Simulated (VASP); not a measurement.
The system is Cu2Mo.

```
Cu Mo
1.0
    -0.01883    3.40784    3.46700
     3.44215    0.05170    3.39647
     6.92745    6.71777    0.06026
Cu Mo
8 4
Direct
  0.12645 0.13617 0.05397
  0.12521 0.14475 0.57498
  0.56822 0.12797 0.07513
  0.68187 0.10675 0.56145
  0.12358 0.15644 0.32600
  0.09938 0.13154 0.80376
  0.13612 0.60082 0.05374
  0.11172 0.59608 0.57903
  0.53643 0.49527 0.25438
  0.53477 0.49507 0.74066
  0.78439 0.75988 0.34517
  0.73420 0.74554 0.88668
```

The cell was built by a generator and needn't be a form met in nature.

* Program: VASP 6.6.1
* Task: relaxation of cell and atoms
* Functional: PBE
* Potentials or basis: VASP PAW PBE potentials, release 64 (Cu, Mo_sv)
* Cutoff: 520 eV
* k mesh: 6 × 6 × 6
* Occupations: gaussian, width 0.15 eV
* Spin: no spin polarisation

At the start: pressure 4.2 GPa; volume 13.24 Å³/atom.

Question: How do energy, volume and symmetry change on relaxing?

Answer: Over 25 steps the energy falls by 188.3 meV/atom and the volume is 13.03 Å³/atom (-1.6 %); space group Fd-3m (No. 227, to 0.05 Å).

The path:
```csv
step,energy change (eV),largest force (eV/Å),pressure (GPa),volume (Å³)
1,0.0000,4.2670,4.16,158.83
2,-1.2485,2.4086,-8.72,166.83
3,-1.4316,1.5345,-6.82,164.42
4,-1.9148,1.2984,4.74,153.46
5,-1.9216,1.2715,3.44,154.51
6,-2.1312,0.8618,0.71,156.14
7,-2.1312,0.8722,0.86,156.15
8,-2.2025,0.2845,-1.67,157.97
9,-2.2034,0.3307,-2.16,158.32
10,-2.2318,0.4117,1.01,155.53
11,-2.2336,0.3437,0.43,156.05
12,-2.2461,0.1769,0.45,156.09
13,-2.2464,0.2114,0.14,156.09
14,-2.2537,0.1238,-0.14,156.34
15,-2.2560,0.0894,-0.28,156.50
16,-2.2557,0.1691,-0.62,156.81
17,-2.2567,0.0864,-0.41,156.63
18,-2.2586,0.0546,0.47,155.89
19,-2.2588,0.0589,0.17,156.04
20,-2.2587,0.0574,0.35,156.00
21,-2.2587,0.0578,0.24,156.02
22,-2.2597,0.0416,0.13,156.25
23,-2.2596,0.0683,-0.30,156.39
24,-2.2597,0.0457,0.00,156.29
25,-2.2601,0.0285,-0.10,156.37
```

Final structure:
```cif
data_structure
_symmetry_space_group_name_H-M 'P 1'
_symmetry_Int_Tables_number 1
_cell_length_a 4.8019
_cell_length_b 4.8024
_cell_length_c 9.5944
_cell_angle_alpha 59.954
_cell_angle_beta 59.974
_cell_angle_gamma 60.005
_cell_volume 156.37
loop_
_atom_site_label
_atom_site_type_symbol
_atom_site_fract_x
_atom_site_fract_y
_atom_site_fract_z
_atom_site_occupancy
Cu1 Cu 0.12953 0.12410 0.06317 1
Cu2 Cu 0.13100 0.12478 0.56288 1
Cu3 Cu 0.62985 0.12427 0.06287 1
Cu4 Cu 0.63080 0.12465 0.56329 1
Cu5 Cu 0.12905 0.12501 0.31306 1
Cu6 Cu 0.13029 0.12533 0.81290 1
Cu7 Cu 0.12961 0.62456 0.06272 1
Cu8 Cu 0.13070 0.62489 0.56275 1
Mo1 Mo 0.50520 0.49983 0.24954 1
Mo2 Mo 0.50625 0.50064 0.74958 1
Mo3 Mo 0.75469 0.74927 0.37600 1
Mo4 Mo 0.75536 0.74895 0.87621 1
```

Time and hardware: the PBE cell relaxation behind this (12 atoms in its input) took 62 min (wall time) on 8 MPI ranks of Intel Xeon Platinum 8488C (Sapphire Rapids). The command was `mpirun -np 8 vasp_std > vasp.out`. The host was shared, so the time is rough.
